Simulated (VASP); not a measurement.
# CuS (P-3m1) in VASP: single point with PBEsol

Aim: the single point of CuS with PBEsol.

Everything below comes from runs of VASP 6.6.1. Logs are shortened: lines on timing, memory, paths and dates and some standing lists are left out, and cuts for length are marked.

## Step 1: The cell of the first run

The structure is trigonal, space group P-3m1 (No. 164). Conventional cell: a = 3.796 Å, b = 3.796 Å, c = 5.300 Å, α = 90.00°, β = 90.00°, γ = 120.00°. Cu (site symmetry 3m) has 5 S at 2.23 to 2.96 Å and 3 Cu at 2.91 Å within 3.0 Å. Within 3.0 Å of S (site symmetry 3m) lie 5 Cu at 2.23 to 2.96 Å.

## Step 2: Single point, PBEsol

File INCAR:

```
SYSTEM = CuS
PREC = Accurate ; ENCUT = 600
EDIFF = 1E-6 ; ISMEAR = 1
SIGMA = 0.05 ; LREAL = .FALSE.
LASPH = .TRUE. ; NELM = 120
ALGO = Normal ; ISIF = 2
LWAVE = .FALSE. ; LCHARG = .FALSE.
GGA = PS ; NBANDS = 25
GGA_COMPAT = .FALSE.
```

File KPOINTS:

```
Automatic mesh
0
G
  6 6 3
  0 0 0
```

File POSCAR:

```
CuS
1.0
    3.7958534463      0.0000000000      0.0000000000
   -1.8979267231      3.2873055135      0.0000000000
    0.0000000000      0.0000000000      5.3000924534
Cu S
2 2
Direct
    0.3333333333      0.6666666667      0.3190197126
    0.6666666667      0.3333333333      0.6809802874
    0.3333333333      0.6666666667      0.7604964028
    0.6666666667      0.3333333333      0.2395035972
```

Potentials or basis: VASP PAW PBE potentials, release 64 (Cu, S).

On the command line:

```console
$ cat potpaw_PBE.64/Cu/POTCAR potpaw_PBE.64/S/POTCAR > POTCAR
$ mpirun -np 1 vasp_std > vasp.out
```

OUTCAR:

```text
SYSTEM = CuS
   PREC = Accurate
   ENCUT = 600
   EDIFF = 1E-6
   ISMEAR = 1
   LREAL = .FALSE.
   LASPH = .TRUE.
   NELM = 120
   ISIF = 2
   GGA = PS

 ion  position               nearest neighbor table
   1  0.333  0.667  0.319-   4 2.23   4 2.23   4 2.23   3 2.34
   2  0.667  0.333  0.681-   3 2.23   3 2.23   3 2.23   4 2.34
   3  0.333  0.667  0.760-   2 2.23   2 2.23   2 2.23   1 2.34
   4  0.667  0.333  0.240-   1 2.23   1 2.23   1 2.23   2 2.34

  LATTYP: Found a hexagonal cell.
 ALAT       =     3.7958534463
 C/A-ratio  =     1.3962847956

  Lattice vectors:

 A1 = (   3.7958534463,   0.0000000000,   0.0000000000)
 A2 = (  -1.8979267231,   3.2873055135,   0.0000000000)
 A3 = (   0.0000000000,   0.0000000000,   5.3000924534)

Analysis of symmetry for initial positions (statically):
=====================================================================
 Subroutine PRICEL returns:
 Original cell was already a primitive cell.

 Routine SETGRP: Setting up the symmetry group for a
 hexagonal supercell.

 Subroutine GETGRP returns: Found 12 space group operations
 (whereof 12 operations were pure point group operations)
 out of a pool of 24 trial point group operations.

The static configuration has the point symmetry D_3d.

Analysis of symmetry for dynamics (positions and initial velocities):
=====================================================================
 Subroutine PRICEL returns:
 Original cell was already a primitive cell.

 Routine SETGRP: Setting up the symmetry group for a
 hexagonal supercell.

 Subroutine GETGRP returns: Found 12 space group operations
 (whereof 12 operations were pure point group operations)
 out of a pool of 24 trial point group operations.

The dynamic configuration has the point symmetry D_3d.

 Subroutine INISYM returns: Found 12 space group operations
 (whereof 12 operations are pure point group operations),
 and found     1 'primitive' translations

----------------------------------------------------------------------------------------

                                     Primitive cell

  volume of cell :      66.1352

  direct lattice vectors                    reciprocal lattice vectors
     3.795853446  0.000000000  0.000000000     0.263445366  0.152100253  0.000000000
    -1.897926723  3.287305514  0.000000000     0.000000000  0.304200506  0.000000000
     0.000000000  0.000000000  5.300092453     0.000000000  0.000000000  0.188675954

  length of vectors
     3.795853446  3.795853446  5.300092453     0.304200506  0.304200506  0.188675954

[... 77 lines left out ...]
   LREAL  =      F    real-space projection
   EDIFFG = 0.1E-04   stopping-criterion for IOM
   NSW    =      0    number of steps for IOM
   IBRION =     -1    ionic relax: 0-MD 1-quasi-New 2-CG
   NFREE  =      0    steps in history (QN), initial steepest desc. (CG)
   ISIF   =      2    stress and relaxation
   ISYM   =      2    0-nonsym 1-usesym 2-fastsym
   POTIM  = 0.5000    time-step for ionic-motion
   TEBEG  =    0.0;   TEEND  =   0.0 temperature during run
   PSTRESS=    0.0 pullay stress
   NELECT =      34.0000    total number of electrons
   NUPDOWN=      -1.0000    fix difference up-down
   EMIN   =  10.00;   EMAX   =-10.00  energy-range for DOS
   EFERMI =   0.00;   METHOD = LEGACY
   ISMEAR =     1;   SIGMA  =   0.05  broadening in eV -4-tet -1-fermi 0-gaus
   EFERMI_NEDOS =   21; number of points for ismear=-14 and -15
   IALGO  =     38    algorithm
   IMIX   =      4    mixing-type and parameters
     AMIX     =   0.40;   BMIX     =  1.00
     AMIX_MAG =   1.60;   BMIX_MAG =  1.00
  volume/ion in A,a.u.               =      16.53       111.58
  Fermi-wavevector in a.u.,A,eV,Ry     =   1.311465  2.478310 23.401223  1.719941
  Thomas-Fermi vector in A             =   2.441925
   LORBIT       =      0    0 simple, 1 ext, 2 COOP (PROOUT), +10 PAW based schemes
   GGA     = PS    functional components
   LHFCALC =     F    Hartree Fock is set to
   AEXX    =    0.0000 exact exchange contribution
   IVDW    =     0    specifies the selected vdW correction
   LEPSILON=     F    determine dielectric tensor
   LRPA    =     F    only Hartree local field effects (RPA)
 non-spin polarized calculation
 Methfessel and Paxton  Order N= 1 SIGMA  =   0.05
  energy-cutoff  :      600.00
  volume of cell :       66.14
 maximum number of plane-waves:      2222
   NGX = 15   NGY = 15   NGZ = 21

 number of electron      34.0000017 magnetization

 Free energy of the ion-electron system (eV)
  ---------------------------------------------------
  ext. energy  EPLUGINS =         0.00000000
  ---------------------------------------------------
  free energy    TOTEN  =       -17.93011048 eV

  energy without entropy =      -17.92911860  energy(sigma->0) =      -17.92977986

 E-fermi :   5.1237     XC(G=0): -10.6822

 val. band max:        5.1051763121   @ k =   0.3333  -0.0000   0.0000
 cond. band min:       5.1339103722   @ k =   0.1667   0.1667   0.0000
 fundamental gap:      0.0287340601
 Fermi energy:         5.1237286808

 k-point     1 :       0.0000    0.0000    0.0000
  band No.  band energies     occupation
      1      -9.2297      2.00000
      2      -7.5185      2.00000
      3      -0.5730      2.00000
      4       0.4416      2.00000
      5       0.4416      2.00000
      6       0.5612      2.00000
[... 465 lines left out ...]
     24      13.2149      0.00000
     25      15.5714      0.00000

------------------------ aborting loop because EDIFF is reached ----------------------------------------

  FORCE on cell =-STRESS in cart. coord.  units (eV):
  Direction    XX          YY          ZZ          XY          YZ          ZX
  --------------------------------------------------------------------------------------
  -------------------------------------------------------------------------------------
  Total        0.1484767      0.1484767      0.0362478      0.0000000     -0.0000000      0.0000000
  in kB        3.5969630      3.5969630      0.8781301      0.0000000     -0.0000000      0.0000000
  external PRESSURE =       2.6906854 kB  Pullay stress =       0.0000000 kB

 VOLUME and BASIS-vectors are now :
 -----------------------------------------------------------------------------
  energy-cutoff  :      600.00
  volume of cell :       66.14
      direct lattice vectors                 reciprocal lattice vectors
     3.795853446  0.000000000  0.000000000     0.263445366  0.152100253  0.000000000
    -1.897926723  3.287305514  0.000000000     0.000000000  0.304200506  0.000000000
     0.000000000  0.000000000  5.300092453     0.000000000  0.000000000  0.188675954

 POSITION                                       TOTAL-FORCE (eV/Angst)
 -----------------------------------------------------------------------------------
     -0.00000      2.19154      1.69083         0.000000     -0.000000     -0.001285
      1.89793      1.09577      3.60926         0.000000      0.000000      0.001285
     -0.00000      2.19154      4.03070        -0.000000     -0.000000      0.021460
      1.89793      1.09577      1.26939        -0.000000      0.000000     -0.021460
 -----------------------------------------------------------------------------------
    total drift:                               -0.000000      0.000000      0.000000

  FREE ENERGIE OF THE ION-ELECTRON SYSTEM (eV)
  ---------------------------------------------------
  free  energy   TOTEN  =       -17.9301104839 eV

  energy  without entropy=      -17.9291185980  energy(sigma->0) =      -17.92977986
```

It took 76 s on 1 thread of Intel Xeon 8481C, shared host; peak memory 0.19 GiB.

Results:

* Free energy: -17.9301 eV
* Pressure: 0.3 GPa
* Largest force: 0.021 eV/Å
* Band gap on the k mesh: zero (bands 17 and 18 overlap by 2.19 eV)

Forces in eV/Å, atoms in the order of the input:
```
Cu   0.000  0.000 -0.001
Cu   0.000  0.000  0.001
S    0.000  0.000  0.021
S    0.000  0.000 -0.021
```

Levels at points of the mesh, in eV from the Fermi level:
```csv
k point,band 15,band 16,band 17,band 18,band 19,band 20
"(0.00, 0.00, 0.00)",-0.08,0.41,0.96,0.96,2.76,3.39
"(0.50, 0.00, 0.00)",-2.04,-1.64,-1.02,-0.32,3.49,5.64
```

Caveat: the k points lie up to 0.40 Å⁻¹ apart, too coarse for converged energies and pressures of a metal; the PAW data sets were made with another functional, which shifts forces and pressure a little.

The gap in the log of VASP goes by the Fermi energy; the results here count the filled bands.